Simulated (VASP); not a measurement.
## LiCl (relaxed from the CsCl type structure, space group Pm-3m): computed properties

Level of theory: PBE GGA, VASP's PBE PAW potentials (set 64) (plane waves; VASP).

```
Item                                                                             Value
---------------------------------------------  ---------------------------------------
space group                                                                Pm-3m (221)
cell                                           a = b = c = 3.276 Å, α = β = γ = 90.00°
volume per atom                                                         17.58 Å^3/atom
band gap (over mesh and band path)                                             4.42 eV
smallest direct gap (over mesh and band path)                                  5.23 eV
band-edge character                                                   indirect, M to Γ
density                                                                     2.00 g/cm³
```

```cif
data_ClLi
_chemical_formula_sum 'Li1 Cl1'
_space_group_name_H-M_alt 'P 1'
_space_group_IT_number 1
_cell_length_a 3.27602
_cell_length_b 3.27602
_cell_length_c 3.27602
_cell_angle_alpha 90.000
_cell_angle_beta 90.000
_cell_angle_gamma 90.000
loop_
_space_group_symop_operation_xyz
  'x, y, z'
loop_
_atom_site_label
_atom_site_type_symbol
_atom_site_fract_x
_atom_site_fract_y
_atom_site_fract_z
_atom_site_occupancy
Li1 Li 0.00000 0.00000 0.00000 1
Cl1 Cl 0.50000 0.50000 0.50000 1
```

The structure was generated: LiCl was put into the CsCl type type (Pm-3m), which need not be its known phase. It was relaxed first, which changed the volume by +32 %. Symmetry was kept, so distortions that lower it aren't found.
